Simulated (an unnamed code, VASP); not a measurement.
# Cross-check of Ga2S3 (alpha-Ga2S3 ferroelectric layer bilayer, AB) between VASP and the unnamed code, part 2 of 2

One calculation is typed for both programs; each brings its own data sets. How far apart do they land? The cell is taken from a series of runs on this material, whose earlier steps may have relaxed, scaled, displaced or heated it; both programs get it as it stands.

VASP 6.6.1 and the unnamed code.

So far: The starting structure; VASP: single point, PBE with D3(BJ).

### 3. The unnamed code: single point, PBE with D3(BJ)

Level of this step: the unnamed code beside VASP: Kohn-Sham DFT, plane waves, PBE with D3(BJ) (unnamed code).

The unnamed code runs on its default PAW (the set named soft_2) files.

The same cell, functional, mesh and smearing now go to the unnamed code, which takes its cutoff from its data sets.

Input file input.yaml:

```yaml
crystal:
  lattice:
    - [3.6043775494, 0.0, 0.0]
    - [-1.8021887747, 3.1214825226, 0.0]
    - [0.0, 0.0, 32.9544235331]
  atoms:
    - { symbol: S, position: [0.0, 0.0, 0.2731044587] }
    - { symbol: Ga, position: [0.3333333333, 0.6666666667, 0.3052919813] }
    - { symbol: S, position: [0.3333333333, 0.6666666667, 0.3721382151] }
    - { symbol: Ga, position: [0.6666666667, 0.3333333333, 0.4186362369] }
    - { symbol: S, position: [0.0, 0.0, 0.4533246556] }
    - { symbol: S, position: [0.6666666667, 0.3333333333, 0.5467146528] }
    - { symbol: Ga, position: [0.0, 0.0, 0.5787199158] }
    - { symbol: S, position: [0.0, 0.0, 0.6455531614] }
    - { symbol: Ga, position: [0.3333333333, 0.6666666667, 0.6920876169] }
    - { symbol: S, position: [0.6666666667, 0.3333333333, 0.7268955413] }
kpoints:
  mp_grid: { grid: [18, 18, 1] }
  band_path:
    path: [[0, 0, 0], [0.5, 0, 0], [0.33333333, 0.33333333, 0], [0, 0, 0]]
    npoints: 16
hamiltonian:
  xc: pbe
  dispersion: d3bj
scf:
  occupations: { method: fermi_dirac, width: 0.02585 }
  convergence: { dr2_threshold: 1.0e-10 }
efield:
  axis: 3
  dipole_correction: true
  ramp_position: 0.97
  ramp_width: 0.06
  amplitude: 0
output:
  dos: { projected: true, e_range: [-6, 5] }
  write_potential: true
  write_density: true
  volumetric_format: npy
  elf: true
```

Command:

```sh
dft run input.yaml --threads 4 --pin off --max-ram 8192MiB --backend cpu --events-out ev --progress --plain --runs-dir out
```

Numbers of over 12 decimals in the logs are rounded to 6 here.

Output:

```text
Engine: dft, x86_64-unknown-linux-gnu
Pseudopotentials: kind: paw
Pseudopotential: S, paw, valence charge 6, recommended cutoff 420 eV (normal), S.paw
Pseudopotential: Ga, paw, valence charge 13, recommended cutoff 420 eV (normal), Ga.paw
Functional definition: PBE
  parameter kappa = 0.804
  parameter beta = 0.066725
  exchange = pbe_x(kappa = kappa, mu = beta*pi^2/3)
  correlation = pbe_c(beta = beta)
Crystal: 10 atoms, lattice volume = 370.770 Å³
Basis set: ecut = 420 eV, 7155 PW (Γ)
Bands: 54, of which v1, the nominal top of the filled ones, is band 44 counted from 1 (43 counted from 0)
Symmetry: 6 space group operations
Space group: P3m1 (ITA 156), of the structure as read, at distance tolerance 7.2e-5 Å
k-points: 37 of 324 (time reversal used)
Non-local potential: S, projectors of the file, l = 0: 2, l = 1: 2, l = 2: 2
Non-local potential: Ga, projectors of the file, l = 0: 2, l = 1: 2, l = 2: 3, l = 3: 1
PAW form: soft (Blöchl's): semilocal exchange-correlation on the pseudo side does not see the compensation charge
PAW one-centre angular grid: S, 110 points (default); XC on 64 Gauss nodes
PAW one-centre angular grid: Ga, 590 points (default); XC on 64 Gauss nodes
Initial density: superposition of atomic densities (neutral atoms: chi_scale 0, normalization atom), corrected by the library's trained network
Initial wavefunctions: pseudopotential atomic-orbital guess
Functional: x = pbe(κ = 0.804, μ = 0.219515), c = pbe(β = 0.066725)
SCF iter   1: F=—  HF=-20553.126372 eV  |F-HF|=—  |Δ(HF+E_count)|=         —  Δρ=1.54e-3  dr2=2.12e-1  ethr=1.77e-3  p=-0.054 e·Å  D=-2.64e-2 V/Å  ΔV_dip=0.87 eV  dr2_dipole=1.71e-1  V_vac-E_F(+/−)=5.72/4.86 eV  ⟨swp⟩=8.8  Hψ=9110  notcnv=0  defer=8
efield: sawtooth ramp at fractional position 0.9700 (set: `efield.ramp_position`, or a place that a band, a saddle search or an elastic batch's reference lends), width 0.0600; the density the first Hamiltonian is built on has a dipole p = -0.054 e·Å; the dipole correction subtracts the counter field D = -2.64e-2 V/Å, which shifts the + side's vacuum level by +0.87 eV against the − side's; the planar-averaged density in the ramp window peaks in size at 7.9e-6 e/Å³
preconditioner: auto → Resta (q_TF=auto, 2.147 Å⁻¹)  ε∞=2.7  [insulator: Δε(μ)=1.750 eV  Ē_g=13.783 eV  σ=0.026 eV  W_gap=1.00  n_scr=64 (ndim 8)  ℏωp=18.1 eV  f_vac=0.455  D(μ)=0.00/eV (n_scr^D=0)  ε∞_Penn≈2.7  vacuum switching on, ρ_ref=1.4e-2 e/Å³]
SCF iter   2: F=—  HF=-20553.107732 eV  |F-HF|=—  |Δ(HF+E_count)|=   1.86e-2  Δρ=2.79e-3  dr2=2.19e-1  ethr=2.41e-4  p=-0.215 e·Å  D=-1.05e-1 V/Å  ΔV_dip=3.46 eV  dr2_dipole=1.19e-1  V_vac-E_F(+/−)=6.86/3.40 eV  ⟨swp⟩=3.4  Hψ=3114  notcnv=0  defer=176
preconditioner: auto → LDOS  [insulator: Δε(μ)=0.125 eV  Ē_g=13.557 eV  σ=0.026 eV  W_gap=0.83  n_scr=64 (ndim 8)  ℏωp=18.1 eV  f_vac=0.454  D(μ)=0.41/eV (n_scr^D=4)  ε∞_Penn≈2.8  β→1.0]
SCF iter   3: F=—  HF=-20553.078629 eV  |F-HF|=—  |Δ(HF+E_count)|=   2.91e-2  Δρ=6.97e-4  dr2=5.67e-3  ethr=2.41e-4  p=-0.162 e·Å  D=-7.91e-2 V/Å  ΔV_dip=2.61 eV  dr2_dipole=1.07e-3  V_vac-E_F(+/−)=6.48/3.88 eV  ⟨swp⟩=3.2  Hψ=2758  notcnv=0  defer=153
SCF iter   4: F=—  HF=-20553.078412 eV  |F-HF|=—  |Δ(HF+E_count)|=   2.16e-4  Δρ=4.89e-4  dr2=2.98e-3  ethr=6.44e-6  p=-0.175 e·Å  D=-8.53e-2 V/Å  ΔV_dip=2.81 eV  dr2_dipole=2.91e-5  V_vac-E_F(+/−)=6.56/3.75 eV  ⟨swp⟩=2.3  Hψ=2978  notcnv=0  defer=153
SCF iter   5: F=—  HF=-20553.077904 eV  |F-HF|=—  |Δ(HF+E_count)|=   5.08e-4  Δρ=2.11e-4  dr2=3.70e-4  ethr=3.38e-6  p=-0.180 e·Å  D=-8.79e-2 V/Å  ΔV_dip=2.90 eV  dr2_dipole=3.83e-5  V_vac-E_F(+/−)=6.60/3.71 eV  ⟨swp⟩=2.0  Hψ=2537  notcnv=0  defer=153
SCF iter   6: F=—  HF=-20553.077881 eV  |F-HF|=—  |Δ(HF+E_count)|=   2.35e-5  Δρ=9.05e-5  dr2=9.66e-5  ethr=4.21e-7  p=-0.179 e·Å  D=-8.71e-2 V/Å  ΔV_dip=2.87 eV  dr2_dipole=5.01e-6  V_vac-E_F(+/−)=6.59/3.72 eV  ⟨swp⟩=2.2  Hψ=2796  notcnv=0  defer=143
SCF iter   7: F=—  HF=-20553.077881 eV  |F-HF|=—  |Δ(HF+E_count)|=   2.76e-8  Δρ=3.28e-5  dr2=1.36e-5  ethr=1.10e-7  p=-0.178 e·Å  D=-8.68e-2 V/Å  ΔV_dip=2.86 eV  dr2_dipole=2.59e-8  V_vac-E_F(+/−)=6.59/3.73 eV  ⟨swp⟩=2.0  Hψ=2554  notcnv=0  defer=143
SCF iter   8: F=—  HF=-20553.077874 eV  |F-HF|=—  |Δ(HF+E_count)|=   6.49e-6  Δρ=1.18e-5  dr2=5.49e-7  ethr=1.54e-8  p=-0.178 e·Å  D=-8.69e-2 V/Å  ΔV_dip=2.86 eV  dr2_dipole=3.92e-8  V_vac-E_F(+/−)=6.59/3.73 eV  ⟨swp⟩=2.0  Hψ=2841  notcnv=0  defer=143
SCF iter   9: F=—  HF=-20553.077855 eV  |F-HF|=—  |Δ(HF+E_count)|=   1.89e-5  Δρ=4.91e-6  dr2=1.47e-7  ethr=6.24e-10  p=-0.178 e·Å  D=-8.69e-2 V/Å  ΔV_dip=2.86 eV  dr2_dipole=1.34e-10  V_vac-E_F(+/−)=6.59/3.73 eV  ⟨swp⟩=2.4  Hψ=3224  notcnv=0  defer=143
SCF iter  10: F=—  HF=-20553.077855 eV  |F-HF|=—  |Δ(HF+E_count)|=   2.39e-8  Δρ=1.55e-6  dr2=1.08e-8  ethr=1.67e-10  p=-0.178 e·Å  D=-8.69e-2 V/Å  ΔV_dip=2.86 eV  dr2_dipole=7.85e-10  V_vac-E_F(+/−)=6.59/3.73 eV  ⟨swp⟩=2.0  Hψ=2501  notcnv=0  defer=143
SCF iter  11: F=—  HF=-20553.077855 eV  |F-HF|=—  |Δ(HF+E_count)|=   4.93e-9  Δρ=6.36e-7  dr2=2.53e-9  ethr=1.22e-11  p=-0.178 e·Å  D=-8.69e-2 V/Å  ΔV_dip=2.86 eV  dr2_dipole=2.03e-10  V_vac-E_F(+/−)=6.59/3.73 eV  ⟨swp⟩=2.1  Hψ=2959  notcnv=0  defer=143
SCF iter  12: F=—  HF=-20553.077855 eV  |F-HF|=—  |Δ(HF+E_count)|=  6.40e-10  Δρ=2.34e-7  dr2=1.79e-10  ethr=2.88e-12  p=-0.178 e·Å  D=-8.69e-2 V/Å  ΔV_dip=2.86 eV  dr2_dipole=8.15e-13  V_vac-E_F(+/−)=6.59/3.73 eV  ⟨swp⟩=2.0  Hψ=2671  notcnv=0  defer=143
SCF iter  13: F=-20553.077855 eV  HF=-20553.077855 eV  |F-HF|=9.46e-11  |Δ(HF+E_count)|=  1.27e-10  Δρ=8.47e-8  dr2=3.26e-11  ethr=1.00e-12  p=-0.178 e·Å  D=-8.69e-2 V/Å  ΔV_dip=2.86 eV  dr2_dipole=3.16e-12  V_vac-E_F(+/−)=6.59/3.73 eV  ⟨swp⟩=17.3  Hψ=8143  notcnv=0
SCF 1 converged in 13 iterations: F = -20553.077855 eV  dr2 = 3.26e-11
  greatest PAW one-centre occupation: 0.996 electrons in one spin orbital (limit 2), on the Ga atom at site 3 (counted from 0), in its partial waves of l = 2
NSCF: frozen V_eff on 49 k-points
efield: sawtooth ramp at fractional position 0.9700 (kept from the solve that this one continues, or follows in the run), width 0.0600; the density the first Hamiltonian is built on has a dipole p = -0.178 e·Å; the dipole correction subtracts the counter field D = -8.69e-2 V/Å, which shifts the + side's vacuum level by +2.86 eV against the − side's; the planar-averaged density in the ramp window peaks in size at 1.9e-6 e/Å³
WARN: The output density's exchange-correlation potential varies sharply where the density is thin. Do not read a vacuum level from v_tot or v_xc, or from such a field of the output density. On a cell that repeats whose density bears no net charge and no dipole along the vacuum's axis use v_es (v_loc + v_h of the components); under efield.dipole_correction with no amplitude use v_es + v_field, which holds any externa [...]
SCF converged after 13 iterations
Free energy (F): -20553.077855 eV
Harris-Foulkes:  -20553.077855 eV  (|F-HF|=9.46e-11)
Internal energy: -20553.077846 eV  (E = F + TS)
E sigma→0 (E₀):  -20553.077851 eV
Entropy (-TS):   -0.000009 eV (-0.001 meV/atom)
Fermi energy:    1.548232 eV
Dipole field:    D = -0.086906 V/Å  (p = -0.178070 e·Å, saw-weighted, corrected)
Work function:   Φ+ = 6.5907 eV   Φ− = 3.7268 eV
Levels:          The Fermi level and band energies are counted from a zero that moves with the ramp; work functions are not
--- Per-component energies (eV) ---
  E_band       = -781.803731
  E_kinetic    = 1102.925090
  E_local      = -86978.066264  (includes V_loc(G=0)·N_el)
  E_nonlocal   = 1882.255672
  E_hartree    = 42831.185266
  E_xc         = -855.566240
  E_vxc        = -752.613186  (∫ρ·V_xc dr)
  E_paw        = -11571.392047  (= ΣΔE_a)
  E_vpaw       = -1698.799120  (= ΣTr[D̂ρ^β])
  E_aug_tail   = -0.000434  (compensation charges beyond the density's cutoff)
  E_efield     = 0.007738  (sawtooth field / dipole correction)
  E_vefield    = 0.124158  (∫n·V_field dr)
  E_ewald      = 33038.251380
  E_disp       = -2.678007  (pairwise vdW)
  E_smearing   = -0.000009  (= −TS)
  E_closure    = 0.000000  (closes the sum)
  Σ components = -20553.077855   (vs F -20553.077855, Δ=0.00e0)
--- Band table (eV; the first three rows and the last of 37) ---
  k-point 0: bands = [... 40 lower, 1.0259, 1.0259, 1.1378, 1.1378, 1.7257, 2.9317, 3.3871, 4.3773, ... 6 higher]
  k-point 1: bands = [... 40 lower, 0.7083, 0.8529, 1.0874, 1.2445, 1.9156, 3.1195, 3.5334, 4.5312, ... 6 higher]
  k-point 2: bands = [... 40 lower, 0.3783, 0.5893, 0.8152, 1.3214, 2.3079, 3.4459, 3.8133, 4.3959, ... 6 higher]
  k-point 36: bands = [... 40 lower, -1.1544, -0.6831, -0.4255, 0.9231, 2.4761, 3.2007, 3.8570, 4.6384, ... 6 higher]
```

Wall time 69 s (4 threads of Intel Xeon at 2.50GHz (Skylake/Cascade Lake), shared host); peak memory 1.4 GiB.

In the SCF lines HF is the Harris–Foulkes energy and dr2 the Hartree energy of the density residual, in eV; the loop may stop once dr2 is under the threshold and the program's other checks hold. Hψ counts applications of the Hamiltonian.

### 4. Side by side

Known differences besides the potentials themselves: the cutoff is 420 eV in the unnamed code and 400 eV in VASP. Total energies have different zeros and are not compared.

Both answers:

| quantity | unnamed code | VASP | difference |
| --- | --- | --- | --- |
| gap on the k mesh (eV) | 0.391 | 0.393 | -0.002 |

A gap on the mesh is an upper bound, since the band edges may lie between its points. Where the cell holds vacuum, a pressure given here is an average over it and none of the material.

### 5. Results

```
difference in gap on the k mesh (single point, PBE with D3(BJ)) : -0.0018 eV
```

In words: The difference in gap on the k mesh is -0.0018 eV (single point, PBE with D3(BJ)), within the 0.08 eV picked in this series as the mark of a large difference. Such differences can come from data sets, numerical settings and the points named under the comparisons, not from the functional's error against experiment.

[Lines on the potential files, build, host, timing and source positions are cut from VASP's logs without a mark.]

[Logs are printed without paths, hosts, clocks, repeated set-up lines and the standing remarks that a program may print on its own settings, such as how far it seeks lower states.]

[Hosts, paths, dates, database ids (printed as entryN), source tags and the programs' standing remarks are cut or masked in the printed files.]

[VASP runs that did not converge can be left out without a line of their own.]
